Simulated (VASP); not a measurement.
C3OH4, in a box:

```
C O H
1.0
    14.30880    0.00000    0.00000
     0.00000   14.80880    0.00000
     0.00000    0.00000   15.30880
C O H
3 1 4
Cartesian
  7.7103 7.3892 6.5703
  7.3556 6.9863 7.7997
  6.4769 7.8101 8.6413
  6.1141 7.5048 9.7712
  8.3616 6.7925 5.9303
  7.3520 8.3413 6.1678
  7.6992 6.0397 8.2263
  6.1448 8.7719 8.1712
```

Base run:

```yaml
Program: VASP 6.6.1
Functional: PBEsol
Potentials_or_basis: VASP PAW PBE potentials, release 64 (C, O, H)
Cutoff: 400 eV
k_mesh: 1 × 1 × 1
Occupations: gaussian, width 0.01 eV
Spin: no spin polarisation
```

Its results: gap between the frontier levels 2.85 eV; largest force 0.262 eV/Å.

Question: The run is repeated on the same cell with these changes: functional from PBEsol to optB86b-vdW. What comes out?

Answer: Gap between the frontier levels 2.94 eV; largest force 0.082 eV/Å.

Caveats: the standard files for N, O and F lose accuracy on very short bonds; the PAW data sets were made with another functional, which shifts forces and pressure a little.

Wall-clock times with 8 atoms in the input: PBEsol single point, 47 s; optB86b-vdW single point, 8.7 min. They ran on 4 MPI ranks of Intel Xeon Platinum 8488C (Sapphire Rapids). Launch command: `mpirun -np 4 vasp_gam > vasp.out`. This isn't a like-for-like benchmark. The hosts were shared with other jobs.
